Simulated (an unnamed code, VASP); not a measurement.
# BAs (honeycomb BAs 5 layers, AA'): VASP beside the unnamed code, part 2 of 2

Wanted: the spread between two codes on one cell, functional and k mesh. Of the first pair: The structure shown is the start of the unnamed-code relaxation below; VASP solves that cell, so the two are compared at the walk's first step.

VASP 6.6.1 and the unnamed code.

So far: The starting structure; the unnamed code: relaxation, PBE with D3(BJ).

**3. VASP: single point, PBE with D3(BJ), start cell, pair 1**

Level of this step: PBE with D3(BJ); plane waves and PAW (As, B) (VASP).

The same cell, functional, mesh and smearing now go to VASP, with its own data sets.

Lines of VASP's logs that name or quote its potential files are left out.

Input file INCAR:

```
SYSTEM = BAs
PREC = Accurate
ENCUT = 420
EDIFF = 1E-06
NELM = 120
ISMEAR = -1
SIGMA = 0.05
LREAL = .FALSE.
ALGO = Normal
GGA = PE
IVDW = 12
NBANDS = 30
LORBIT = 11
LWAVE = .FALSE.
LCHARG = .FALSE.
ISIF = 2
LDIPOL = .TRUE.
IDIPOL = 3
DIPOL = 0.5 0.5 0.5
LVHAR = .TRUE.
LASPH = .TRUE.
GGA_COMPAT = .FALSE.
EFERMI = MIDGAP
NELMDL = -8
KPAR = 2
```

Input file POSCAR:

```
BAs
1.0
    3.3900000000      0.0000000000      0.0000000000
   -1.6950000000      2.9358260000      0.0000000000
    0.0000000000      0.0000000000     55.0000000000
As B
5 5
Direct
    0.6666667234      0.3333334469      0.3909090909
    0.3333333901      0.6666667802      0.4454545455
    0.6666667234      0.3333334469      0.5000000000
    0.3333333901      0.6666667802      0.5545454545
    0.6666667234      0.3333334469      0.6090909091
    0.3333333901      0.6666667802      0.3909090909
    0.6666667234      0.3333334469      0.4454545455
    0.3333333901      0.6666667802      0.5000000000
    0.6666667234      0.3333334469      0.5545454545
    0.3333333901      0.6666667802      0.6090909091
```

Input file KPOINTS:

```
Automatic mesh
0
Gamma
12 12 1
0 0 0
```

The projector-augmented-wave data sets are As and B (PBE family, release 64).

On the command line:

```bash
> mpirun -np 2 vasp_std
```

Numbers of over 12 decimals in the logs are rounded to 6 here.

Log:

```text
[banner, memory and clock lines left out]
running    2 mpi-ranks, on    1 nodes
 distrk:  each k-point on    1 cores,    2 groups
 distr:  one band on    1 cores,    1 groups

 POSCAR found type information on POSCAR AsB
 POSCAR found :  2 types and      10 ions
 LDA part: xc-table for (Slater+PW92), standard interpolation
|                                                                             |
|           W    W    AA    RRRRR   N    N  II  N    N   GGGG   !!!           |
|           W    W   A  A   R    R  NN   N  II  NN   N  G    G  !!!           |
|           W    W  A    A  R    R  N N  N  II  N N  N  G       !!!           |
|           W WW W  AAAAAA  RRRRR   N  N N  II  N  N N  G  GGG   !            |
|           WW  WW  A    A  R   R   N   NN  II  N   NN  G    G                |
|           W    W  A    A  R    R  N    N  II  N    N   GGGG   !!!           |
|                                                                             |
|     One of the lattice vectors is very long (>50 A), but AMIN is rather     |
|     large. This can spoil convergence since charge sloshing might occur     |
|     along the long lattice vector. If problems with convergence are         |
|     observed, try to decrease AMIN to a smaller value (e.g. 0.01).          |
|     Note: This warning only applies if the self-consistency cycle is        |
|     used.                                                                   |
|                                                                             |

 POSCAR, INCAR and KPOINTS ok, starting setup
 FFT: planning ... GRIDC
 FFT: planning ... GRID_SOFT
 FFT: planning ... GRID
 WAVECAR not read
 entering main loop
       N       E                     dE             d eps       ncg     rms          rms(c)
DAV:   1     0.264614698304E+03    0.26461E+03   -0.11795E+04  1156   0.809E+02
DAV:   2    -0.216786804523E+02   -0.28629E+03   -0.27405E+03  1700   0.180E+02
DAV:   3    -0.539852240739E+02   -0.32307E+02   -0.32008E+02  1410   0.683E+01
DAV:   4    -0.548639041927E+02   -0.87868E+00   -0.87462E+00  1602   0.128E+01
DAV:   5    -0.548822934016E+02   -0.18389E-01   -0.18378E-01  1556   0.168E+00
DAV:   6    -0.548828555965E+02   -0.56219E-03   -0.56208E-03  1656   0.293E-01
DAV:   7    -0.548828754374E+02   -0.19841E-04   -0.19840E-04  1590   0.452E-02
DAV:   8    -0.548828762176E+02   -0.78019E-06   -0.78026E-06  1410   0.800E-03    0.113E+01
DAV:   9    -0.520291433647E+02    0.28537E+01   -0.12209E+01  1272   0.101E+01    0.557E+00
DAV:  10    -0.518014709790E+02    0.22767E+00   -0.49287E-01  1462   0.312E+00    0.250E+00
DAV:  11    -0.517317301828E+02    0.69741E-01   -0.17293E-01  1348   0.161E+00    0.476E-01
DAV:  12    -0.517314767787E+02    0.25340E-03   -0.16533E-02  1478   0.618E-01    0.165E-01
DAV:  13    -0.517318751925E+02   -0.39841E-03   -0.88770E-03  1436   0.404E-01    0.125E-01
DAV:  14    -0.517315390952E+02    0.33610E-03   -0.21618E-03  1340   0.224E-01    0.400E-02
[...]
DAV:  21    -0.517322901637E+02   -0.29530E-04   -0.23944E-06  1108   0.563E-03    0.277E-03
DAV:  22    -0.517323079771E+02   -0.17813E-04   -0.28145E-07   852   0.219E-03    0.152E-03
DAV:  23    -0.517323448532E+02   -0.36876E-04   -0.87428E-07  1014   0.252E-03    0.156E-03
DAV:  24    -0.517323569624E+02   -0.12109E-04   -0.49364E-07   990   0.143E-03    0.119E-03
DAV:  25    -0.517323635454E+02   -0.65830E-05   -0.15389E-07   824   0.120E-03    0.211E-04
DAV:  26    -0.517323661235E+02   -0.25781E-05   -0.82547E-08   738   0.685E-04    0.374E-04
DAV:  27    -0.517323671278E+02   -0.10043E-05   -0.16248E-08   774   0.359E-04    0.101E-04
DAV:  28    -0.517323679570E+02   -0.82922E-06   -0.17975E-08   738   0.282E-04
   1 F= -.54408184E+02 E0= -.54396627E+02  d E =-.231130E-01
```

Hardware: 2 MPI ranks of AMD EPYC 9R45 (Zen 5), shared host.

From OUTCAR (step 3):

```text
ion  position               nearest neighbor table
   1  0.667  0.333  0.391-   6 1.96   6 1.96   6 1.96
   2  0.333  0.667  0.445-   7 1.96   7 1.96   7 1.96
   3  0.667  0.333  0.500-   8 1.96   8 1.96   8 1.96
   4  0.333  0.667  0.555-   9 1.96   9 1.96   9 1.96
   5  0.667  0.333  0.609-  10 1.96  10 1.96  10 1.96
   6  0.333  0.667  0.391-   1 1.96   1 1.96   1 1.96
   7  0.667  0.333  0.445-   2 1.96   2 1.96   2 1.96
   8  0.333  0.667  0.500-   3 1.96   3 1.96   3 1.96
   9  0.667  0.333  0.555-   4 1.96   4 1.96   4 1.96
  10  0.333  0.667  0.609-   5 1.96   5 1.96   5 1.96

  LATTYP: Found a hexagonal cell.
 ALAT       =     3.3900000000
 C/A-ratio  =    16.2241887906

 Subroutine GETGRP returns: Found 12 space group operations
 (whereof 12 operations were pure point group operations)

The static configuration has the point symmetry D_3h.

 Found     19 irreducible k-points:

   k-points           NKPTS =     19   k-points in BZ     NKDIM =     19   number of bands    NBANDS=     30

   dimension x,y,z NGX =    24 NGY =   24 NGZ =  378
   dimension x,y,z NGXF=    48 NGYF=   48 NGZF=  756

   ENCUT  =  420.0 eV  30.87 Ry    5.56 a.u.   5.66  5.66 91.91*2*pi/ulx,y,z

   NELECT =      40.0000    total number of electrons

 k-points in reciprocal lattice and weights: Automatic mesh
   0.00000000  0.00000000  0.00000000       0.007
   0.08333333 -0.00000000  0.00000000       0.042
   0.16666667 -0.00000000  0.00000000       0.042
   0.25000000 -0.00000000  0.00000000       0.042
   0.33333333 -0.00000000  0.00000000       0.042
   0.41666667 -0.00000000  0.00000000       0.042
   0.50000000 -0.00000000  0.00000000       0.021
   0.08333333  0.08333333  0.00000000       0.042
   0.16666667  0.08333333  0.00000000       0.083
[...]
0.33333333  0.25000000  0.00000000       0.083
   0.33333333  0.33333333  0.00000000       0.014

 dipolmoment           0.000000      0.000000     -0.000000 electrons x Angstroem

 average (electrostatic) potential at core
       1 -56.9856       2 -57.1329       3 -57.2472       4 -57.1329       5 -56.9856
       6 -35.5036       7 -35.6257       8 -35.6700       9 -35.6257      10 -35.5036

 E-fermi :  -1.8200

 k-point     1 :       0.0000    0.0000    0.0000
  band No.  band energies     occupation
    ...
     16      -3.8389      2.00000
     17      -3.8389      2.00000
     18      -3.7636      2.00000
     19      -3.7636      2.00000
     20      -3.2425      2.00000
     21      -0.0334      0.00000
     22       0.2965      0.00000
     23       0.7650      0.00000
     24       1.4060      0.00000
     25       1.6521      0.00000
    ...

 k-point     2 :       0.0833   -0.0000    0.0000
  band No.  band energies     occupation
    ...
     16      -4.3460      2.00000
     17      -4.2717      2.00000
     18      -4.0445      2.00000
     19      -3.9656      2.00000
     20      -3.1382      2.00000
     21       0.3358      0.00000
     22       0.6169      0.00000
     23       0.9835      0.00000
     24       1.4293      0.00000
     25       1.5264      0.00000
    ...

 k-point     3 :       0.1667   -0.0000    0.0000
  band No.  band energies     occupation
    ...
     16      -4.7586      2.00000
     17      -4.5228      2.00000
     18      -4.4372      2.00000
     19      -4.2736      2.00000
     20      -2.8368      2.00000
     21       0.2192      0.00000
     22       0.4943      0.00000
     23       0.8175      0.00000
     24       1.1377      0.00000
     25       1.6039      0.00000
    ...

 Edisp (eV)   -2.67582

  Total      -0.36244    -0.36244     5.55418     0.00000     0.00000    -0.00000
  in kB      -1.06086    -1.06086    16.25691     0.00000     0.00000    -0.00000
  external pressure =        4.71 kB  Pullay stress =        0.00 kB

  energy-cutoff  :      420.00
  volume of cell :      547.38
      direct lattice vectors                 reciprocal lattice vectors
     3.390000000  0.000000000  0.000000000     0.294985251  0.170309821  0.000000000
    -1.695000000  2.935826000  0.000000000     0.000000000  0.340619642  0.000000000
     0.000000000  0.000000000 55.000000000     0.000000000  0.000000000  0.018181818

 POSITION                                       TOTAL-FORCE (eV/Angst)
 -----------------------------------------------------------------------------------
      1.69500      0.97861     21.50000        -0.000000      0.000000     -0.486969
      0.00000      1.95722     24.50000         0.000000     -0.000000      0.163653
      1.69500      0.97861     27.50000         0.000000      0.000000      0.000000
      0.00000      1.95722     30.50000         0.000000     -0.000000     -0.163653
      1.69500      0.97861     33.50000        -0.000000      0.000000      0.486969
      0.00000      1.95722     21.50000        -0.000000      0.000000     -0.108705
      1.69500      0.97861     24.50000        -0.000000      0.000000      0.097000
      0.00000      1.95722     27.50000        -0.000000      0.000000      0.000000
      1.69500      0.97861     30.50000        -0.000000      0.000000     -0.097000
      0.00000      1.95722     33.50000        -0.000000      0.000000      0.108705
 -----------------------------------------------------------------------------------
    total drift:                                0.000001     -0.000357     -0.000000

  FREE ENERGIE OF THE ION-ELECTRON SYSTEM (eV)
  ---------------------------------------------------
  free  energy   TOTEN  =       -54.4081835991 eV

  energy  without entropy=      -54.3850706074  energy(sigma->0) =      -54.39662710

 vacuum level on the upper side and lower side of the slab         2.745         2.745

 total charge
# of ion       s       p       d       tot
------------------------------------------
    1        1.169   1.697   0.077   2.943
    2        1.172   1.691   0.084   2.946
    3        1.173   1.681   0.084   2.938
    4        1.172   1.691   0.084   2.946
    5        1.169   1.697   0.077   2.943
    6        0.682   1.153   0.000   1.835
    7        0.683   1.156   0.000   1.839
    8        0.682   1.157   0.000   1.840
    9        0.683   1.156   0.000   1.839
   10        0.682   1.153   0.000   1.835
--------------------------------------------------
tot          9.266  14.231   0.405  23.903

[... 3 further parts left out ...]
```

**4. Differences**

Known differences besides the potentials themselves: the unnamed code cuts the interaction across the vacuum, VASP repeats the sheet with a dipole correction (LDIPOL); the data sets hold 90 valence electrons in the unnamed code (on its default PAW (the set named soft_2) files) and 40 in VASP. Total energies have different zeros and are not compared.

Forces (eV/Å; atoms numbered as in POSCAR):

```
atom       unnamed x, y, z          VASP x, y, z
 As1  0.000, 0.000, -0.488  0.000, 0.000, -0.487
 As2   0.000, 0.000, 0.163   0.000, 0.000, 0.164
 As3   0.000, 0.000, 0.000   0.000, 0.000, 0.000
 As4  0.000, 0.000, -0.163  0.000, 0.000, -0.164
 As5   0.000, 0.000, 0.488   0.000, 0.000, 0.487
  B6  0.000, 0.000, -0.106  0.000, 0.000, -0.109
  B7   0.000, 0.000, 0.096   0.000, 0.000, 0.097
  B8   0.000, 0.000, 0.000   0.000, 0.000, 0.000
  B9  0.000, 0.000, -0.096  0.000, 0.000, -0.097
 B10   0.000, 0.000, 0.106   0.000, 0.000, 0.109
```

The forces differ by 0.7 meV/Å r.m.s., which is 0.5 % of the r.m.s. force of 0.138 eV/Å (both taken over all components). Where the cell holds vacuum, a pressure given here is an average over it and none of the material.

**5. The unnamed code: relaxation, PBE with D3(BJ)**

This run makes the geometry at which the two programs are then compared.

The structure compared here is the end of the unnamed-code relaxation.

This is the run of step 2 again, met here at its other cell.

**6. VASP: single point, PBE with D3(BJ), relaxed cell, pair 2**

The same cell, functional, mesh and smearing now go to VASP, with its own data sets.

INCAR is that of step 3.

Input file POSCAR:

```
BAs
1.0
    3.3695742155      0.0000000000      0.0000000000
   -1.6847871077      2.9181368705      0.0000000000
    0.0000000000      0.0000000000     55.0000000000
As B
5 5
Direct
    0.6666666667      0.3333333333      0.3562453820
    0.3333333334      0.6666666666      0.4285414034
    0.6666666667      0.3333333333      0.5000000000
    0.3333333334      0.6666666666      0.5714585966
    0.6666666667      0.3333333333      0.6437546180
    0.3333333334      0.6666666666      0.3561146322
    0.6666666667      0.3333333333      0.4285249989
    0.3333333334      0.6666666666      0.5000000000
    0.6666666667      0.3333333333      0.5714750011
    0.3333333334      0.6666666666      0.6438853678
```

KPOINTS is that of step 3.

On the command line:

```bash
> mpirun -np 2 vasp_std
```

Log:

```text
[banner, memory and clock lines left out]
running    2 mpi-ranks, on    1 nodes
[...]
LDA part: xc-table for (Slater+PW92), standard interpolation
 [... a notice as in an earlier step ...]

 POSCAR, INCAR and KPOINTS ok, starting setup
[...]
entering main loop
       N       E                     dE             d eps       ncg     rms          rms(c)
DAV:   1     0.253313998935E+03    0.25331E+03   -0.11862E+04  1156   0.814E+02
DAV:   2    -0.238047569964E+02   -0.27712E+03   -0.26533E+03  1668   0.176E+02
DAV:   3    -0.555672222105E+02   -0.31762E+02   -0.31498E+02  1380   0.679E+01
DAV:   4    -0.564478498798E+02   -0.88063E+00   -0.87715E+00  1516   0.130E+01
[...]
DAV:  26    -0.530303116225E+02   -0.17668E-05   -0.25956E-08   856   0.441E-04    0.205E-04
DAV:  27    -0.530303131129E+02   -0.14904E-05   -0.22579E-08   838   0.597E-04    0.528E-04
DAV:  28    -0.530303134716E+02   -0.35864E-06   -0.40814E-09   804   0.361E-04
   1 F= -.55101798E+02 E0= -.55101661E+02  d E =-.273555E-03
```

Parts of OUTCAR (step 6):

```text
 Edisp (eV)   -2.07148

  Total       1.01069     1.01069    -0.01120     0.00000     0.00000     0.00000
  in kB       2.99423     2.99423    -0.03319     0.00000     0.00000     0.00000
  external pressure =        1.99 kB  Pullay stress =        0.00 kB

 POSITION                                       TOTAL-FORCE (eV/Angst)
 -----------------------------------------------------------------------------------
      1.68479      0.97271     19.59350        -0.000000      0.000000     -0.000611
      0.00000      1.94542     23.56978        -0.000000      0.000000      0.000410
      1.68479      0.97271     27.50000         0.000000     -0.000000      0.000000
      0.00000      1.94542     31.43022        -0.000000      0.000000     -0.000410
      1.68479      0.97271     35.40650        -0.000000      0.000000      0.000611
      0.00000      1.94542     19.58630         0.000000      0.000000     -0.000946
      1.68479      0.97271     23.56887         0.000000      0.000000      0.000110
      0.00000      1.94542     27.50000         0.000000     -0.000000      0.000000
      1.68479      0.97271     31.43113        -0.000000      0.000000     -0.000110
      0.00000      1.94542     35.41370         0.000000      0.000000      0.000946
 -----------------------------------------------------------------------------------
    total drift:                                0.000000     -0.000000      0.000000

  FREE ENERGIE OF THE ION-ELECTRON SYSTEM (eV)
  ---------------------------------------------------
  free  energy   TOTEN  =       -55.1017976804 eV

  energy  without entropy=      -55.1015241252  energy(sigma->0) =      -55.10166090

[... 1 part as in an earlier step ...]

[... 2 further parts left out ...]
[key lines of the parts left out:]
E-fermi :  -1.8690
```

**7. Comparison**

What differs besides the data sets and the points named for the pairs above, as far as they apply: the data sets hold 90 valence electrons in the unnamed code (on its default PAW (the set named soft_2) files) and 40 in VASP. Total energies have different zeros and are not compared.

The two programs side by side:

```
              quantity  unnamed  VASP  difference
gap on the k mesh (eV)   0.641  0.631      +0.010
```

A gap on the mesh is an upper bound, since the band edges may lie between its points. Where the cell holds vacuum, a pressure given here is an average over it and none of the material.

**8. Results**

```yaml
r_m_s_force_difference_single_point_pbe_with_d3_bj_start_cell_pair_1: 0.73 meV/Å
difference_in_gap_on_the_k_mesh_single_point_pbe_with_d3_bj_relaxed_cell_pair_2: 0.010 eV
```

**Reading.** The difference in gap on the k mesh is 0.010 eV (single point, PBE with D3(BJ), relaxed cell, pair 2), within the 0.08 eV picked in this series as the mark of a large difference. The data sets hold unlike numbers of valence electrons (90 in the unnamed code and 40 in VASP), so part of the differences may come from the potentials. Such differences can come from data sets, numerical settings and the points named under the comparisons, not from the functional's error against experiment.

[Lines on the potential files, build, host, timing and source positions are cut from VASP's logs without a mark.]

[Logs are printed without paths, hosts, clocks, repeated set-up lines and the standing remarks that a program may print on its own settings, such as how far it seeks lower states.]

[Hosts, paths, dates, database ids (printed as entryN), source tags and the programs' standing remarks are cut or masked in the printed files.]

[VASP runs that did not converge can be left out without a line of their own.]
